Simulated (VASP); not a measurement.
# Al49N48 (a cell with a defect) in VASP: settings compared, part 2 of 2

VASP 6.6.1. Earlier steps stand in the parts before.

## Step 3: Single point, PBEsol

INCAR

```
SYSTEM = Al49N48
PREC     = Accurate       ! precision mode
ENCUT    = 520            ! plane-wave cutoff, eV
EDIFF    = 1E-6           ! SCF threshold, eV
ISMEAR   = -1             ! smearing method
SIGMA    = 0.05           ! smearing width, eV
LREAL    = Auto         
LASPH    = .TRUE.         ! aspherical terms in the spheres
NELM     = 80             ! most SCF steps
ALGO     = Normal         ! electronic algorithm
ISIF     = 2              ! what is computed and relaxed
LWAVE    = .FALSE.        ! write WAVECAR
LCHARG   = .TRUE.         ! write CHGCAR
GGA      = PS             ! functional
LELF     = .TRUE.         ! ELF
LVHAR    = .TRUE.       
NBANDS   = 248            ! bands
NELECT   = 386.0        
ISYM     = 0
```

KPOINTS

```
Automatic mesh
0
Gamma
  1 1 1
  0.25 0.25 0.25
```

POSCAR

```
Al49N48
1.0
    9.3414480000      0.0000000000      0.0000000000
    0.0000000000     10.7865750000      0.0000000000
    0.0000000000      0.0000000000      9.9670570000
Al N
49 48
Direct
    0.1665580000      0.0839770000      0.2492290000
    0.1671320000      0.0857490000      0.7479040000
    0.0031280000      0.3326990000      0.2497110000
    0.0002170000      0.3332610000      0.7460210000
    0.4993490000      0.0804190000      0.2502670000
    0.4988220000      0.0806500000      0.7469760000
    0.3318240000      0.3315630000      0.2412930000
    0.3338190000      0.3331190000      0.7569570000
    0.1648200000      0.5835680000      0.2508720000
    0.1655860000      0.5829220000      0.7471230000
    0.0007900000      0.8336320000      0.2485110000
    0.0012040000      0.8340220000      0.7484990000
    0.8356450000      0.0812470000      0.2504880000
    0.8352190000      0.0787770000      0.7465020000
    0.6737410000      0.3253880000      0.2269110000
    0.6720730000      0.3120920000      0.7798050000
    0.4957630000      0.5916880000      0.2267530000
    0.4821910000      0.5968920000      0.7798670000
    0.3307490000      0.8351320000      0.2505100000
    0.3299120000      0.8362890000      0.7467660000
    0.8356050000      0.5846350000      0.2464500000
    0.8416130000      0.5876940000      0.7566700000
    0.6673380000      0.8357710000      0.2482510000
    0.6655580000      0.8315720000      0.7468190000
    0.0015570000      0.1664660000      0.4982520000
    0.9999810000      0.1667490000      0.9975370000
    0.3366210000      0.1699820000      0.4975240000
    0.3326920000      0.1637780000      0.0000960000
    0.1729730000      0.4170460000      0.4977320000
    0.1650970000      0.4167820000      0.9997700000
    0.0002020000      0.6669910000      0.4971690000
    0.0016860000      0.6675920000      0.0004790000
    0.6689240000      0.1649150000      0.4946130000
    0.6681830000      0.1544230000      0.0032630000
    0.5141830000      0.4230440000      0.4356820000
    0.4996100000      0.4158320000      0.9901780000
    0.3327560000      0.6684900000      0.4946080000
    0.3225180000      0.6732320000      0.0034120000
    0.1658970000      0.9193160000      0.4979370000
    0.1652030000      0.9186040000      0.9986190000
    0.8327210000      0.4127500000      0.4812670000
    0.8401180000      0.4171980000      0.0027850000
    0.6613190000      0.6664430000      0.4807820000
    0.6707600000      0.6712980000      0.0029740000
    0.4990510000      0.9165380000      0.4979980000
    0.4984900000      0.9152130000      0.9978330000
    0.8348080000      0.9149370000      0.4979980000
    0.8349050000      0.9155010000      0.9980730000
    0.6349610000      0.4834000000      0.6329440000
    0.9999270000      0.1673020000      0.1888770000
    0.9987360000      0.1673760000      0.6889530000
    0.3342180000      0.1640960000      0.1897780000
    0.3353240000      0.1695210000      0.6894440000
    0.1662460000      0.4180330000      0.1894880000
    0.1688820000      0.4162490000      0.6894420000
    0.0008870000      0.6676240000      0.1893670000
    0.0002670000      0.6671050000      0.6886140000
    0.6670990000      0.1554360000      0.1879030000
    0.6673660000      0.1632430000      0.6893330000
    0.5019170000      0.4169140000      0.1912970000
    0.5094510000      0.4209600000      0.7596430000
    0.3227420000      0.6717740000      0.1877790000
    0.3311020000      0.6680430000      0.6893850000
    0.1655370000      0.9185640000      0.1892330000
    0.1648750000      0.9193800000      0.6886020000
    0.8401010000      0.4186420000      0.1897040000
    0.8206530000      0.4169420000      0.6915550000
    0.6717620000      0.6701640000      0.1895650000
    0.6600320000      0.6559010000      0.6918180000
    0.4986280000      0.9145280000      0.1887860000
    0.4996120000      0.9140250000      0.6886550000
    0.8347730000      0.9160430000      0.1885840000
    0.8326070000      0.9121720000      0.6885270000
    0.1688120000      0.0858310000      0.4400030000
    0.1659060000      0.0837510000      0.9382450000
    0.0051300000      0.3334220000      0.4409760000
    0.0002040000      0.3335820000      0.9361020000
    0.5006790000      0.0823710000      0.4408880000
    0.4992770000      0.0815410000      0.9373530000
    0.3385610000      0.3353270000      0.4339480000
    0.3284830000      0.3301500000      0.9478050000
    0.1660970000      0.5834960000      0.4413220000
    0.1652860000      0.5827520000      0.9372020000
    0.0011070000      0.8331390000      0.4392690000
    0.0006860000      0.8323870000      0.9387230000
    0.8367620000      0.0805580000      0.4412070000
    0.8356480000      0.0805910000      0.9366460000
    0.6793120000      0.3189740000      0.4130940000
    0.6747490000      0.3250870000      0.9632540000
    0.4911410000      0.5983700000      0.4128230000
    0.4961950000      0.5928690000      0.9632770000
    0.3311720000      0.8360680000      0.4409260000
    0.3307200000      0.8355370000      0.9368910000
    0.8350900000      0.5841450000      0.4366930000
    0.8337490000      0.5835420000      0.9422940000
    0.6670230000      0.8350240000      0.4394780000
    0.6670290000      0.8337310000      0.9370340000
```

Potentials or basis: VASP PAW PBE potentials, release 64 (Al, N).

Run with:

```sh
cat potpaw_PBE.64/Al/POTCAR potpaw_PBE.64/N/POTCAR > POTCAR
mpirun -np 1 vasp_std > vasp.out
```

Run time: 78 min. Hardware: 1 thread of AMD EPYC 7R13, shared host; peak memory 1.2 GiB.

The run converged. Its results:

```yaml
Free_energy: -756.7362 eV
Largest_force: 0.041 eV/Å
```

Forces in eV/Å, atoms in the order of the input:
```
Al   0.003  0.003  0.005
Al  -0.001  0.004 -0.005
Al  -0.005  0.004  0.011
Al  -0.003  0.010 -0.012
Al   0.007  0.001  0.004
Al   0.000  0.003 -0.003
Al  -0.007 -0.001  0.006
Al  -0.006  0.007 -0.014
Al   0.005  0.012  0.008
Al  -0.001 -0.006 -0.014
Al   0.000  0.000  0.007
Al  -0.003  0.002 -0.005
Al   0.003 -0.001  0.008
Al   0.005  0.000 -0.008
Al   0.002  0.011 -0.007
Al   0.002 -0.005 -0.027
Al   0.012 -0.007 -0.003
Al   0.002  0.002 -0.023
Al  -0.001  0.001  0.010
Al   0.001 -0.001 -0.004
Al   0.000  0.000  0.009
Al  -0.006 -0.009 -0.008
Al   0.001  0.005  0.008
Al   0.004 -0.003 -0.014
Al  -0.006 -0.001  0.002
Al  -0.008 -0.003 -0.002
Al   0.003  0.003 -0.003
Al  -0.002 -0.001 -0.006
Al  -0.005 -0.004  0.001
Al   0.001 -0.005 -0.010
Al  -0.005 -0.001  0.003
Al  -0.003 -0.001  0.003
Al  -0.004 -0.002  0.012
Al   0.003 -0.013 -0.013
Al  -0.026 -0.020 -0.025
Al   0.001  0.002 -0.016
Al  -0.013 -0.003  0.012
Al   0.001  0.005 -0.015
Al  -0.003 -0.006  0.002
Al   0.001 -0.005 -0.005
Al   0.005  0.004  0.007
Al   0.004 -0.004 -0.001
Al   0.008  0.006 -0.006
Al  -0.001 -0.001 -0.006
Al   0.000 -0.013  0.000
Al   0.007  0.002  0.002
Al  -0.001 -0.007  0.002
Al  -0.009  0.001  0.003
Al   0.018  0.010  0.028
N    0.000  0.001  0.004
N   -0.001 -0.003 -0.011
N    0.003 -0.001  0.004
N   -0.001  0.004 -0.010
N   -0.001 -0.008  0.008
N    0.013  0.004 -0.010
N    0.000 -0.003  0.003
N    0.009  0.012 -0.015
N   -0.001 -0.006  0.018
N    0.000  0.001 -0.009
N    0.006  0.005  0.005
N    0.006  0.000 -0.013
N   -0.001 -0.004  0.020
N    0.006  0.003 -0.010
N   -0.001  0.001  0.005
N    0.001  0.002 -0.005
N   -0.004  0.004  0.004
N   -0.008 -0.002 -0.006
N   -0.002 -0.005  0.007
N   -0.013 -0.009 -0.012
N   -0.006 -0.004  0.005
N   -0.002 -0.002 -0.006
N    0.001 -0.006  0.005
N    0.004 -0.002 -0.005
N   -0.002  0.007 -0.008
N    0.006  0.005  0.006
N    0.010 -0.005 -0.007
N   -0.005  0.003  0.012
N   -0.003  0.005 -0.007
N   -0.005  0.011  0.002
N    0.014  0.013  0.007
N   -0.003  0.002  0.003
N    0.002 -0.006 -0.004
N    0.001 -0.009  0.010
N    0.006 -0.001 -0.001
N   -0.001 -0.004  0.003
N    0.006  0.005 -0.007
N    0.008  0.008  0.005
N   -0.022  0.020  0.010
N    0.002 -0.003  0.031
N    0.005 -0.028  0.017
N   -0.001  0.001  0.032
N    0.004  0.003 -0.002
N    0.006  0.001  0.003
N   -0.001  0.013 -0.006
N   -0.009 -0.001  0.020
N   -0.001  0.004  0.001
N   -0.002 -0.001  0.002
```

Levels at points of the mesh, in eV from the Fermi level:
| k point | band 191 | band 192 | band 193 | band 194 | band 195 | band 196 |
| --- | --- | --- | --- | --- | --- | --- |
| (0.25, 0.25, 0.25) | -3.82 | -3.72 | -0.96 | 0.96 | 1.13 | 1.26 |

Caveat: the k points lie up to 0.67 Å⁻¹ apart; the cell carries a net charge on a neutralising background, which shifts energy and pressure; the cell is charged against a uniform background, so pressure and absolute levels hang on convention; the PAW data sets were made with another functional, which shifts forces and pressure a little.

## Step 4: Single point, LDA

INCAR

```
SYSTEM = Al49N48
PREC = Accurate ; ENCUT = 520
EDIFF = 1E-6 ; ISMEAR = -1
SIGMA = 0.05 ; LREAL = Auto
LASPH = .True. ; NELM = 120
ALGO = Normal ; ISIF = 2
LWAVE = .False. ; LCHARG = .False.
NBANDS = 248 ; NELECT = 386.0
ISYM = 0 ; GGA_COMPAT = .False.
```

KPOINTS is that of step 3.

POSCAR is that of step 3.

Potentials or basis: VASP PAW LDA potentials, release 64 (Al, N).

Run with:

```sh
cat potpaw_LDA.64/Al/POTCAR potpaw_LDA.64/N/POTCAR > POTCAR
mpirun -np 1 vasp_std > vasp.out
```

OUTCAR:

```text
SYSTEM = Al49N48
   PREC = Accurate
   ENCUT = 520
   EDIFF = 1E-6
   ISMEAR = -1
   LREAL = Auto
   LASPH = .True.
   NELM = 120
   ISIF = 2
   NELECT = 386.0
   ISYM = 0

 ion  position               nearest neighbor table
   1  0.167  0.084  0.249-  64 1.88  52 1.88  50 1.90  74 1.90  39 3.05  28 3.05  25 3.05  40 3.07
                            27 3.08  26 3.08   7 3.09   3 3.09  13 3.09  19 3.09   5 3.11  11 3.11
   2  0.167  0.086  0.748-  65 1.89  51 1.90  75 1.90  53 1.90  25 3.06  26 3.06  28 3.07  39 3.07
                            40 3.08   8 3.09  20 3.09   4 3.09  27 3.09   6 3.10  14 3.10  12 3.13
   3  0.003  0.333  0.250-  54 1.88  66 1.88  50 1.88  76 1.91  41 2.93  42 3.03  30 3.05  25 3.06
                             7 3.07  29 3.08  26 3.09  15 3.09   1 3.09   9 3.10  13 3.13  21 3.14
[... 1303 lines left out ...]
  external PRESSURE =     -27.9771704 kB  Pullay stress =       0.0000000 kB

 VOLUME and BASIS-vectors are now :
 -----------------------------------------------------------------------------
  energy-cutoff  :      520.00
  volume of cell :     1004.30
      direct lattice vectors                 reciprocal lattice vectors
     9.341448000  0.000000000  0.000000000     0.107049785  0.000000000  0.000000000
     0.000000000 10.786575000  0.000000000     0.000000000  0.092707834  0.000000000
     0.000000000  0.000000000  9.967057000     0.000000000  0.000000000  0.100330519

 POSITION                                       TOTAL-FORCE (eV/Angst)
 -----------------------------------------------------------------------------------
      1.55589      0.90582      2.48408         0.005177     -0.004798      0.012174
      1.56125      0.92494      7.45440        -0.008455     -0.003947      0.010871
      0.02922      3.58868      2.48888         0.003159      0.011328      0.015912
      0.00203      3.59474      7.43563         0.013164     -0.015559      0.020756
      4.66464      0.86745      2.49443         0.009377     -0.003786      0.008315
      4.65972      0.86994      7.44515         0.001493      0.003599      0.009450
[... 89 lines left out ...]
      6.23096      9.00705      4.38030        -0.003840     -0.010598     -0.026150
      6.23102      8.99310      9.33947         0.001105     -0.017715     -0.000080
 -----------------------------------------------------------------------------------
    total drift:                               -0.009044      0.008764      0.026686

  FREE ENERGIE OF THE ION-ELECTRON SYSTEM (eV)
  ---------------------------------------------------
  free  energy   TOTEN  =      -793.4945157178 eV

  energy  without entropy=     -793.4945157042  energy(sigma->0) =     -793.49451571
```

OSZICAR:

```text
N       E                     dE             d eps       ncg     rms          rms(c)
DAV:   1     0.162672741592E+04    0.16267E+04   -0.18116E+05  1984   0.141E+03
DAV:   2    -0.732022740133E+03   -0.23588E+04   -0.22682E+04  2464   0.273E+02
DAV:   3    -0.911576064848E+03   -0.17955E+03   -0.17820E+03  2344   0.788E+01
DAV:   4    -0.914522567398E+03   -0.29465E+01   -0.29312E+01  2328   0.107E+01
DAV:   5    -0.914589688199E+03   -0.67121E-01   -0.67026E-01  2296   0.154E+00    0.599E+01
DAV:   6    -0.796605156672E+03    0.11798E+03   -0.53100E+02  2208   0.373E+01    0.218E+01
DAV:   7    -0.794973902426E+03    0.16313E+01   -0.13582E+01  2320   0.667E+00    0.136E+01
DAV:   8    -0.793593572084E+03    0.13803E+01   -0.13219E+00  2264   0.283E+00    0.246E+00
DAV:   9    -0.793494498916E+03    0.99073E-01   -0.18158E-01  2392   0.897E-01    0.969E-01
DAV:  10    -0.793496410196E+03   -0.19113E-02   -0.80536E-02  2264   0.605E-01    0.567E-01
DAV:  11    -0.793494447814E+03    0.19624E-02   -0.13885E-02  2544   0.292E-01    0.313E-01
DAV:  12    -0.793494668330E+03   -0.22052E-03   -0.31625E-03  2304   0.118E-01    0.999E-02
DAV:  13    -0.793494545927E+03    0.12240E-03   -0.77107E-04  2256   0.606E-02    0.573E-02
DAV:  14    -0.793494525551E+03    0.20376E-04   -0.13814E-04  2272   0.252E-02    0.315E-02
DAV:  15    -0.793494516041E+03    0.95098E-05   -0.60339E-05  2240   0.148E-02    0.103E-02
DAV:  16    -0.793494515744E+03    0.29736E-06   -0.10683E-05  2264   0.673E-03    0.462E-03
DAV:  17    -0.793494515718E+03    0.26041E-07   -0.89027E-07  1248   0.226E-03
   1 F= -.79349452E+03 E0= -.79349452E+03  d E =-.136427E-07
```

Run time: 37 min. Hardware: 1 thread of Intel Xeon Platinum 8259CL at 2.50GHz (Skylake/Cascade Lake), shared host; peak memory 1 GiB.

What came out:

* Free energy: -793.4945 eV
* Largest force: 0.099 eV/Å

Forces on the atoms (eV/Å):
```
Al   0.005 -0.005  0.012
Al  -0.008 -0.004  0.011
Al   0.003  0.011  0.016
Al   0.013 -0.016  0.021
Al   0.009 -0.004  0.008
Al   0.001  0.004  0.009
Al   0.006  0.003  0.029
Al   0.005  0.000  0.043
Al   0.004  0.015  0.007
Al  -0.001 -0.008  0.004
Al   0.001  0.002  0.013
Al  -0.006  0.006  0.000
Al  -0.009 -0.009  0.008
Al   0.005  0.005  0.012
Al   0.002  0.012  0.073
Al  -0.035  0.054 -0.023
Al   0.006 -0.001  0.070
Al   0.032 -0.057 -0.022
Al  -0.004 -0.004  0.011
Al   0.002  0.006  0.009
Al   0.006  0.006  0.029
Al  -0.013 -0.017  0.002
Al   0.006 -0.005  0.016
Al  -0.002  0.021  0.013
Al   0.002 -0.002  0.013
Al  -0.001 -0.009  0.003
Al   0.002 -0.007  0.015
Al  -0.009  0.013  0.006
Al  -0.014  0.002  0.010
Al   0.009 -0.009  0.003
Al  -0.002 -0.002  0.006
Al   0.003  0.005  0.016
Al   0.005 -0.011 -0.011
Al   0.005  0.019  0.016
Al  -0.008 -0.007  0.001
Al  -0.006 -0.005 -0.013
Al  -0.011  0.011 -0.016
Al   0.026 -0.006  0.018
Al   0.004 -0.010  0.019
Al   0.002 -0.001  0.007
Al   0.003 -0.003  0.003
Al  -0.008 -0.020  0.029
Al   0.005  0.012 -0.014
Al  -0.022  0.000  0.031
Al  -0.002 -0.006  0.011
Al   0.002  0.009  0.011
Al  -0.004  0.001  0.015
Al  -0.004  0.011  0.012
Al  -0.006  0.001  0.098
N    0.005  0.001  0.000
N    0.005 -0.003 -0.024
N   -0.005  0.006 -0.013
N   -0.001 -0.006 -0.010
N   -0.003 -0.021 -0.007
N    0.005  0.014 -0.014
N   -0.004 -0.009 -0.011
N    0.000  0.000 -0.001
N    0.009  0.016 -0.021
N    0.005  0.010  0.037
N   -0.005 -0.002 -0.001
N    0.063  0.034 -0.037
N    0.020 -0.009 -0.019
N    0.012  0.000  0.038
N    0.000 -0.001 -0.003
N    0.008 -0.006 -0.012
N   -0.007 -0.012 -0.038
N   -0.063  0.038  0.001
N   -0.015 -0.001 -0.037
N   -0.007 -0.076  0.000
N   -0.002  0.004 -0.001
N   -0.006  0.004 -0.016
N    0.000 -0.005 -0.002
N    0.010  0.006 -0.013
N   -0.015  0.001 -0.023
N    0.008  0.002  0.001
N   -0.009 -0.009 -0.041
N   -0.011  0.014  0.015
N   -0.002  0.003 -0.026
N    0.006 -0.001  0.001
N    0.010  0.012 -0.047
N   -0.002  0.007 -0.030
N    0.004 -0.002 -0.026
N   -0.003  0.008  0.010
N   -0.001  0.001 -0.012
N   -0.004 -0.004 -0.005
N    0.003  0.006 -0.027
N   -0.007  0.001  0.005
N   -0.029  0.057 -0.012
N    0.009 -0.018 -0.069
N    0.038 -0.051 -0.004
N   -0.011  0.016 -0.067
N    0.006  0.000 -0.021
N   -0.001 -0.010  0.003
N   -0.014  0.005 -0.042
N    0.006  0.008 -0.012
N   -0.004 -0.011 -0.026
N    0.001 -0.018  0.000
```

Levels at points of the mesh, in eV from the Fermi level:
```csv
k point,band 191,band 192,band 193,band 194,band 195,band 196
"(0.25, 0.25, 0.25)",-3.83,-3.74,-0.97,0.97,1.13,1.29
```

Caveat: the k points lie up to 0.67 Å⁻¹ apart; the cell carries a net charge on a neutralising background, which shifts energy and pressure; the cell is charged against a uniform background, so pressure and absolute levels hang on convention.
